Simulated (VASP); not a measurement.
Calculation: PBE GGA with D3 dispersion (zero damping), VASP's PBE PAW potentials (set 64) (plane waves; VASP).

A VASP calculation is set up with these files.

KPOINTS:
```
Regular mesh
0
Gamma
8 8 8
0 0 0
```

POSCAR:
```
Sr
4.2302570
  0.0000000000   0.7071068427   0.7071068427
  0.7071068427   0.0000000000   0.7071068427
  0.7071068427   0.7071068427   0.0000000000
Sr
1
Direct
  0.0000000000   0.0000000000   0.0000000000
```

**INCAR**
```
SYSTEM = Sr
PREC = Accurate
ENCUT = 520
EDIFF = 1E-7
NELM = 100
ALGO = Normal
LREAL = .FALSE.
LASPH = .TRUE.
ISMEAR = 0
SIGMA = 0.05
GGA = PE
IVDW = 11
LMAXMIX = 4
LWAVE = .FALSE.
LCHARG = .FALSE.
ISIF = 2
```

POTCAR, in this order: Sr_sv (PBE.64 set). Program: vasp_std.

What does the run give for the energy per atom (σ→0), dispersion energy, band gap (on the k-mesh)?

* **energy per atom (σ→0)**: -1.793 eV/atom
* **dispersion energy**: -0.151 eV
* **band gap (on the k-mesh)**: none (metal, semimetal or under 0.01 eV)

### OSZICAR
```
...
DAV:   8    -0.164244442904E+01    0.18135E-05   -0.17358E-03   811   0.255E-01    0.113E-01
DAV:   9    -0.164246161939E+01   -0.17190E-04   -0.18841E-05   649   0.501E-02    0.354E-02
DAV:  10    -0.164247425970E+01   -0.12640E-04   -0.83696E-06   654   0.314E-02    0.251E-02
DAV:  11    -0.164247372942E+01    0.53028E-06   -0.35155E-07   826   0.591E-03    0.962E-03
DAV:  12    -0.164247302429E+01    0.70513E-06   -0.27393E-07   636   0.448E-03    0.289E-03
DAV:  13    -0.164247317145E+01   -0.14716E-06   -0.12650E-08   324   0.123E-03    0.286E-04
DAV:  14    -0.164247318956E+01   -0.18102E-07   -0.20002E-09   305   0.346E-04
   1 F= -.17934459E+01 E0= -.17928696E+01  d E =-.115260E-02
```

The compound is Sr in the fcc structure. It was relaxed first.
